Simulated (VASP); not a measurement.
All values below come from PBE GGA, VASP's PBE PAW potentials (set 64) (plane waves; VASP).

A VASP calculation is set up with these files.

INCAR:
```
IDIPOL  =  3
ENCUT  =  350   ! plane-wave cut-off (eV)
EDIFF  =  1E-6   ! SCF stop (eV)
LDIPOL  =  .TRUE.
LREAL  =  Auto
LCHARG  =  .FALSE.
NELM  =  100   ! most electronic steps
LWAVE  =  .FALSE.
SYMPREC  =  1E-4
LVHAR  =  .TRUE.
PREC  =  Normal
SIGMA  =  0.1   ! width (eV)
LMAXMIX  =  4   ! l cut-off of mixed one-centre charges
NELMIN  =  4
ALGO  =  Normal
DIPOL  =  0.5 0.5 0.5
GGA  =  PE   ! PBE
ISMEAR  =  1
LASPH  =  .TRUE.   ! aspherical one-centre terms
SYSTEM  =  Ag slab of Si/Ag
LORBIT  =  11   ! lm-projected
```

File POSCAR:
```
Ag slab of Si/Ag
1
    7.6805940000     0.0000000000     0.0000000000
   -3.8402970000     6.6515890000     0.0000000000
    0.0000000000     0.0000000000    22.0840880000
Ag
28
Direct
  0.0000000000   0.0000000000   0.3366745948
  0.2380950000   0.0476190000   0.4457770839
  0.1904760000   0.2380950000   0.5542229161
  0.0000000000   0.0000000000   0.6633254052
  0.1428570000   0.4285710000   0.3366745948
  0.3809520000   0.4761900000   0.4457770839
  0.3333330000   0.6666670000   0.5542229161
  0.1428570000   0.4285710000   0.6633254052
  0.2857140000   0.8571430000   0.3366745948
  0.5238100000   0.9047620000   0.4457770839
  0.4761900000   0.0952380000   0.5542229161
  0.2857140000   0.8571430000   0.6633254052
  0.4285710000   0.2857140000   0.3366745948
  0.6666670000   0.3333330000   0.4457770839
  0.6190480000   0.5238100000   0.5542229161
  0.4285710000   0.2857140000   0.6633254052
  0.5714290000   0.7142860000   0.3366745948
  0.8095240000   0.7619050000   0.4457770839
  0.7619050000   0.9523810000   0.5542229161
  0.5714290000   0.7142860000   0.6633254052
  0.7142860000   0.1428570000   0.3366745948
  0.9523810000   0.1904760000   0.4457770839
  0.9047620000   0.3809520000   0.5542229161
  0.7142860000   0.1428570000   0.6633254052
  0.8571430000   0.5714290000   0.3366745948
  0.0952380000   0.6190480000   0.4457770839
  0.0476190000   0.8095240000   0.5542229161
  0.8571430000   0.5714290000   0.6633254052
```

### KPOINTS
```
Automatic mesh
0
Gamma
 4 4 1
0 0 0
```

POTCAR, in this order: Ag (PBE.64 set). Program: vasp_std. Read from the step before: WAVECAR.

Question: What will the output report for the number of irreducible k-points (NKPTS), largest plane-wave count, number of space-group operations, FFT grid (NGX, NGY, NGZ)?

Answer: 
```yaml
number of irreducible k-points (NKPTS): 4
largest_plane_wave_count: 16786
number_of_space_group_operations: 6
FFT grid (NGX, NGY, NGZ): 36 × 36 × 108
```

The cell is a thin slab with vacuum, built from Ag (fcc).
